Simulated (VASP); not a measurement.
All values below come from LDA (Ceperley-Alder, Perdew-Zunger), VASP's LDA PAW potentials (set 64) (plane waves; VASP).

VASP ran on this input.

**KPOINTS**
```
k-points along high-symmetry lines
15
Line-mode
Reciprocal
  0.000000   0.000000   0.000000 ! GAMMA
  0.500000   0.000000   0.500000 ! X

  0.500000   0.000000   0.500000 ! X
  0.625000   0.250000   0.625000 ! U

  0.375000   0.375000   0.750000 ! K
  0.000000   0.000000   0.000000 ! GAMMA

  0.000000   0.000000   0.000000 ! GAMMA
  0.500000   0.500000   0.500000 ! L

  0.500000   0.500000   0.500000 ! L
  0.500000   0.250000   0.750000 ! W

  0.500000   0.250000   0.750000 ! W
  0.500000   0.000000   0.500000 ! X
```

### INCAR
```
EDIFF=1E-7
LREAL=.FALSE.
ENCUT=520   # plane-wave cut-off (eV)
SIGMA=0.05
LCHARG=.FALSE.
PREC=Accurate
LMAXMIX=4   # l cut-off of mixed one-centre charges
SYSTEM=TiC
NELM=100   # most electronic steps
ICHARG=11
LWAVE=.FALSE.
ALGO=Normal   # blocked Davidson
ISMEAR=0   # Gaussian
LORBIT=11   # lm-projected
LASPH=.TRUE.   # aspherical one-centre terms
```

**POSCAR**
```
TiC
1
    0.0000000000     2.1320753291     2.1320753291
    2.1320753291     0.0000000000     2.1320753291
    2.1320753291     2.1320753291     0.0000000000
Ti C
1 1
Direct
  0.0000000000   0.0000000000   0.0000000000
  0.5000000000   0.5000000000   0.5000000000
```

POTCAR, in this order: Ti_sv C (LDA.64 set). Program: vasp_std. Read from the step before: CHGCAR.

The resulting files:

**OSZICAR**
```
       N       E                     dE             d eps       ncg     rms          rms(c)
DAV:   1     0.114166429582E+03    0.11417E+03   -0.87384E+03  2172   0.164E+03
DAV:   2    -0.956164272821E+01   -0.12373E+03   -0.11859E+03  2292   0.380E+02
DAV:   3    -0.173345474747E+02   -0.77729E+01   -0.72946E+01  3048   0.887E+01
DAV:   4    -0.175964431438E+02   -0.26190E+00   -0.25617E+00  2700   0.148E+01
DAV:   5    -0.176053448257E+02   -0.89017E-02   -0.88996E-02  3036   0.233E+00
DAV:   6    -0.176055013103E+02   -0.15648E-03   -0.15648E-03  2620   0.256E-01
DAV:   7    -0.176055056633E+02   -0.43530E-05   -0.43539E-05  3160   0.308E-02
DAV:   8    -0.176055056921E+02   -0.28822E-07   -0.28646E-07  1964   0.277E-03
   1 F= -.17605506E+02 E0= -.17604740E+02  d E =-.153142E-02
```

File OUTCAR:
```
 val. band max:       10.1066973444   @ k =   0.1071   0.0000   0.1071

 cond. band min:      10.1431010946   @ k =   0.5000   0.0536   0.5536



 k-point     1 :       0.0000    0.0000    0.0000
  band No.  band energies     occupation
      1     -45.9467      2.00000
      2     -22.3244      2.00000
      3     -22.3244      2.00000
      4     -22.3244      2.00000
      5      -2.6238      2.00000
      6      10.4448      0.00000
      7      10.4448      0.00000
      8      10.4448      0.00000
      9      11.5486      0.00000
     10      11.5486      0.00000
     11      11.5486      0.00000
     12      11.6122      0.00000

 k-point     2 :       0.0357    0.0000    0.0357
  band No.  band energies     occupation
      1     -45.9451      2.00000
      2     -22.3319      2.00000
      3     -22.3270      2.00000
      4     -22.3270      2.00000
      5      -2.5825      2.00000
      6      10.3307      0.00000
      7      10.3307      0.00000
      8      10.4047      0.00000
      9      10.6494      0.00000
     10      11.6246      0.00000
     11      11.6996      0.00000
     12      11.6996      0.00000

 k-point     3 :       0.0714    0.0000    0.0714
  band No.  band energies     occupation
      1     -45.9404      2.00000
      2     -22.3538      2.00000
      3     -22.3347      2.00000
      4     -22.3347      2.00000
      5      -2.4609      2.00000
      6       9.7341      2.00000
      7      10.0988      1.26807
      8      10.0988      1.26805
      9      10.2882      0.00000
     10      11.6614      0.00000
     11      12.0382      0.00000
     12      12.0382      0.00000

 k-point     4 :       0.1071    0.0000    0.1071
  band No.  band energies     occupation
      1     -45.9328      2.00000
      2     -22.3888      2.00000
      3     -22.3470      2.00000
      4     -22.3470      2.00000
      5      -2.2655      2.00000
      6       8.8601      2.00000
      7       9.8625      2.00000
...
```

The density is held fixed in this step, so its total energy and stress have no physical meaning. TiC is a metal here: the "val. band max" and "cond. band min" lines only give the levels next to the Fermi level among the sampled k-points, not the edges of a gap. That Fermi level and the occupations come from the points on the path alone, so take the Fermi level from a run on a uniform mesh.

The compound is TiC in the rock salt structure. It was relaxed first.
